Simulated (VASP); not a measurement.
TiBr3:

```xyz
8
Lattice="3.2109 1.8538 6.5280 -3.2109 1.8538 6.5280 0.0000 -3.7076 6.5280" Properties=species:S:1:pos:R:3 pbc="T T T"
Ti    0.0000    0.0000    6.5302
Ti    0.0000    0.0000   13.0538
Br   -2.0909    0.0888   11.5442
Br    0.9686   -1.8552   11.5442
Br    1.1223    1.7664   11.5442
Br   -1.1223   -1.7664    8.0398
Br   -0.9686    1.8552    8.0398
Br    2.0909   -0.0888    8.0398
```

The cell was built by a generator and needn't be a form met in nature.

```yaml
Program: VASP 6.6.1
Task: relaxation of cell and atoms
Functional: PBE
Potentials_or_basis: VASP PAW PBE potentials, release 64 (Ti_sv, Br)
Cutoff: 520 eV
k_mesh: 6 × 6 × 6
Occupations: gaussian, width 0.1 eV
Spin: no spin polarisation
```

At the start: pressure 0.3 GPa; volume 29.14 Å³/atom.

Task: Where does the relaxation end?

Result: Over 18 steps the energy falls by 3.0 meV/atom and the volume is 31.27 Å³/atom (+7.3 %); space group R-3 (No. 148, to 0.05 Å).

Step by step:
```
step  energy change (eV)  largest force (eV/Å)  pressure (GPa)  volume (Å³)
   1              0.0000                0.0209            0.25       233.14
   2             -0.0020                0.0645           -0.05       234.70
   3             -0.0020                0.0721           -0.07       234.91
   4             -0.0042                0.0690           -0.05       235.36
   5             -0.0094                0.0612            0.01       236.71
   6             -0.0139                0.0565            0.18       239.36
   7             -0.0161                0.0565            0.09       240.72
   8             -0.0199                0.0693           -0.18       244.82
   9             -0.0202                0.0767           -0.25       246.10
  10             -0.0220                0.0458           -0.15       246.72
  11             -0.0231                0.0076            0.01       247.73
  12             -0.0231                0.0072            0.01       247.87
  13             -0.0233                0.0070            0.03       248.28
  14             -0.0236                0.0077            0.04       249.10
  15             -0.0234                0.0138            0.08       250.74
  16             -0.0236                0.0104            0.05       249.75
  17             -0.0235                0.0203           -0.08       250.90
  18             -0.0236                0.0039            0.00       250.17
```

Final structure:
```
Ti Br
1.0
     3.20889    1.85265    7.01362
    -3.20889    1.85265    7.01362
     0.00000   -3.70531    7.01362
Ti Br
2 6
Direct
  0.33330 0.33330 0.33330
  0.66670 0.66670 0.66670
  0.27653 0.92808 0.57933
  0.57933 0.27653 0.92808
  0.92808 0.57933 0.27653
  0.07192 0.42067 0.72347
  0.42067 0.72347 0.07192
  0.72347 0.07192 0.42067
```

Timing: the PBE cell relaxation behind this (8 atoms in its input) took 31 min on 4 MPI ranks of Intel Xeon Platinum 8488C (Sapphire Rapids). Launch command: `mpirun -np 4 vasp_std > vasp.out`. The host was shared, so the time is rough.
